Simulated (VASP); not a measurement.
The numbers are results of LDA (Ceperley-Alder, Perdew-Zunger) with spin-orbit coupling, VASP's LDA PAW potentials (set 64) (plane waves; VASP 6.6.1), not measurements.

VASP input:

File KPOINTS_OPT:
```
k-points along high-symmetry lines
5
Line-mode
Reciprocal
  0.000000   0.000000   0.000000 ! GAMMA
  0.500000   0.000000   0.000000 ! M

  0.500000   0.000000   0.000000 ! M
  0.333333   0.333333   0.000000 ! K

  0.333333   0.333333   0.000000 ! K
  0.000000   0.000000   0.000000 ! GAMMA

  0.000000   0.000000   0.000000 ! GAMMA
  0.000000   0.000000   0.500000 ! A

  0.000000   0.000000   0.500000 ! A
  0.500000   0.000000   0.500000 ! L

  0.500000   0.000000   0.500000 ! L
  0.333333   0.333333   0.500000 ! H

  0.333333   0.333333   0.500000 ! H
  0.000000   0.000000   0.500000 ! A

  0.500000   0.000000   0.500000 ! L
  0.500000   0.000000   0.000000 ! M

  0.333333   0.333333   0.500000 ! H
  0.333333   0.333333   0.000000 ! K
```

### POSCAR
```
VBr2
1
    3.7042904256     0.0000000000    -0.0000000000
   -1.8521452128     3.2080095274     0.0000000000
    0.0000000000    -0.0000000000     5.8163201929
V Br
1 2
Direct
  0.0000000000   0.0000000000   0.0000000000
  0.3333330000   0.6666670000   0.2422023939
  0.6666670000   0.3333330000   0.7577976061
```

INCAR:
```
! general
SYSTEM     = VBr2
PREC       = Accurate
ENCUT      = 400
LREAL      = .False.   ! projection in real space or not
LASPH      = .True.

! electronic loop
EDIFF      = 1E-6   ! SCF stop (eV)
NELM       = 100   ! most electronic steps
ALGO       = Normal   ! blocked Davidson
LMAXMIX    = 4   ! l cut-off of mixed one-centre charges

! smearing
ISMEAR     = 0
SIGMA      = 0.05

! functional
GGA_COMPAT = .False.

! spin
LSORBIT    = .True.

! output
LWAVE      = .False.
LCHARG     = .False.
LORBIT     = 11
```

### KPOINTS
```
Automatic mesh
0
Gamma
6 6 4
0 0 0
```

POTCAR, in this order: V_sv Br (LDA.64 set). Program: vasp_ncl. The INCAR's line for the spin-polarised start is left out here.

What VASP printed:

OSZICAR:
```
       N       E                     dE             d eps       ncg     rms          rms(c)
DAV:   1     0.244231787412E+03    0.24423E+03   -0.11948E+04  2464   0.117E+03
DAV:   2     0.451306753027E+01   -0.23972E+03   -0.23165E+03  2524   0.353E+02
DAV:   3    -0.160108673251E+02   -0.20524E+02   -0.20217E+02  2592   0.980E+01
DAV:   4    -0.165075246407E+02   -0.49666E+00   -0.49533E+00  2652   0.152E+01
DAV:   5    -0.165138508450E+02   -0.63262E-02   -0.63222E-02  2560   0.184E+00    0.129E+01
DAV:   6    -0.162847413839E+02    0.22911E+00   -0.47519E+00  2660   0.196E+01    0.703E+00
DAV:   7    -0.162649682914E+02    0.19773E-01   -0.51585E-01  2568   0.967E+00    0.398E+00
DAV:   8    -0.162708588235E+02   -0.58905E-02   -0.12453E-01  2576   0.289E+00    0.172E+00
DAV:   9    -0.162637317992E+02    0.71270E-02   -0.26151E-02  2480   0.185E+00    0.598E-01
DAV:  10    -0.162640562546E+02   -0.32446E-03   -0.42052E-03  2780   0.533E-01    0.178E-01
DAV:  11    -0.162641101584E+02   -0.53904E-04   -0.43778E-04  2504   0.170E-01    0.589E-02
DAV:  12    -0.162641136653E+02   -0.35069E-05   -0.73646E-05  2516   0.676E-02    0.233E-02
DAV:  13    -0.162641148584E+02   -0.11931E-05   -0.55827E-06  2580   0.192E-02    0.851E-03
DAV:  14    -0.162641154779E+02   -0.61952E-06   -0.54320E-07  1792   0.838E-03
   1 F= -.16264115E+02 E0= -.16264115E+02  d E =-.211415E-11  mag=    -0.0000    -0.0000     2.9988
       N       E                     dE             ncg
       N       E                     dE             ncg
```

File OUTCAR:
```
------------------------ aborting loop because EDIFF is reached ----------------------------------------
  FORCE on cell =-STRESS in cart. coord.  units (eV):
  Direction    XX          YY          ZZ          XY          YZ          ZX
  --------------------------------------------------------------------------------------
  Total        0.0328617      0.0328617     -0.0358689     -0.0000001     -0.0000000      0.0000000
  in kB        0.7617493      0.7617492     -0.8314568     -0.0000013     -0.0000000      0.0000000
  external PRESSURE =       0.2306805 kB  Pullay stress =       0.0000000 kB
  volume of cell :       69.12
      direct lattice vectors                 reciprocal lattice vectors
     3.704290426  0.000000000  0.000000000     0.269957235  0.155859886  0.000000000
    -1.852145213  3.208009527  0.000000000     0.000000000  0.311719772  0.000000000
     0.000000000  0.000000000  5.816320193     0.000000000  0.000000000  0.171930012
 POSITION                                       TOTAL-FORCE (eV/Angst)
 -----------------------------------------------------------------------------------
      0.00000      0.00000      0.00000        -0.000000      0.000000      0.000000
     -0.00000      2.13867      1.40873        -0.000000     -0.000000     -0.003712
      1.85215      1.06934      4.40759         0.000000      0.000000      0.003712
 -----------------------------------------------------------------------------------
    total drift:                                0.000000      0.000000      0.000000
  FREE ENERGIE OF THE ION-ELECTRON SYSTEM (eV)
  ---------------------------------------------------
  free  energy   TOTEN  =       -16.2641154779 eV

  energy  without entropy=      -16.2641154779  energy(sigma->0) =      -16.26411548

 total charge

# of ion       s       p       d       tot
------------------------------------------
    1        2.179   6.126   3.173  11.478
    2        1.610   3.259   0.035   4.904
    3        1.610   3.259   0.035   4.904
--------------------------------------------------
tot          5.398  12.645   3.242  21.285

 magnetization (x)

# of ion       s       p       d       tot
------------------------------------------
    1       -0.000   0.000  -0.000  -0.000
    2        0.000  -0.000   0.000  -0.000
    3        0.000  -0.000   0.000  -0.000
--------------------------------------------------
tot         -0.000  -0.000  -0.000  -0.000

 magnetization (y)

# of ion       s       p       d       tot
------------------------------------------
    1        0.000  -0.000   0.000   0.000
    2       -0.000   0.000   0.000  -0.000
    3       -0.000   0.000   0.000   0.000
--------------------------------------------------
tot          0.000   0.000   0.000   0.000

 magnetization (z)

# of ion       s       p       d       tot
------------------------------------------
    1        0.027   0.016   2.549   2.593
    2       -0.001  -0.022   0.019  -0.004
    3       -0.001  -0.022   0.019  -0.004
--------------------------------------------------
tot          0.026  -0.028   2.587   2.585

 Ion:    1  E_soc:     -0.0184842

 Ion:    2  E_soc:     -0.0548178

 Ion:    3  E_soc:     -0.0548178
```
(Selected blocks of OUTCAR.)

**OUTCAR**
```
 val. band max:        5.0815167437   @ k =   0.0000   0.3333   0.2500

 cond. band min:       5.5481219109   @ k =   0.5000   0.0000   0.0000


 Fermi energy:         5.3021790859

 k-point     1 :       0.0000    0.0000    0.0000
  band No.  band energies     occupation
      1     -59.1047      1.00000
      2     -56.7677      1.00000
      3     -33.7471      1.00000
      4     -33.5260      1.00000
      5     -33.1425      1.00000
      6     -31.3261      1.00000
      7     -31.1285      1.00000
      8     -30.8520      1.00000
      9     -12.3433      1.00000
     10     -12.2577      1.00000
     11     -11.2995      1.00000
     12     -11.2529      1.00000
     13      -2.0130      1.00000
     14      -1.7603      1.00000
     15       0.1287      1.00000
     16       0.3689      1.00000
     17       0.4770      1.00000
     18       0.7581      1.00000
     19       1.6826      1.00000
     20       1.7359      1.00000
     21       2.1920      1.00000
     22       2.2693      1.00000
     23       2.4839      1.00000
     24       2.5186      1.00000
     25       4.2437      1.00000
     26       4.2443      1.00000
     27       4.5897      1.00000
     28       6.2269      0.00000
     29       6.2272      0.00000
     30       6.2941      0.00000
     31       6.4072      0.00000
     32       6.5848      0.00000
     33       7.4819      0.00000
     34       7.5522      0.00000
     35       7.6252      0.00000
     36       7.8813      0.00000

 k-point     2 :       0.1667    0.0000    0.0000
  band No.  band energies     occupation
      1     -59.1042      1.00000
      2     -56.7672      1.00000
      3     -33.7520      1.00000
      4     -33.5246      1.00000
      5     -33.1479      1.00000
      6     -31.3320      1.00000
      7     -31.1265      1.00000
      8     -30.8586      1.00000
      9     -12.1653      1.00000
     10     -12.0850      1.00000
     11     -11.2722      1.00000
     12     -11.2264      1.00000
...
```

The run has a spin-polarised start, with the moment along z. With one V atom per cell the order is ferromagnetic by construction, whereas real VBr2 orders antiferromagnetically at low temperature, in a larger magnetic cell; the energy and gap here are those of the ferromagnetic state.

The structure comes from a computed database's VBr2 entry (P-3m1); how it stands against other phases isn't given here. It was relaxed first, which changed the volume by -15 %.
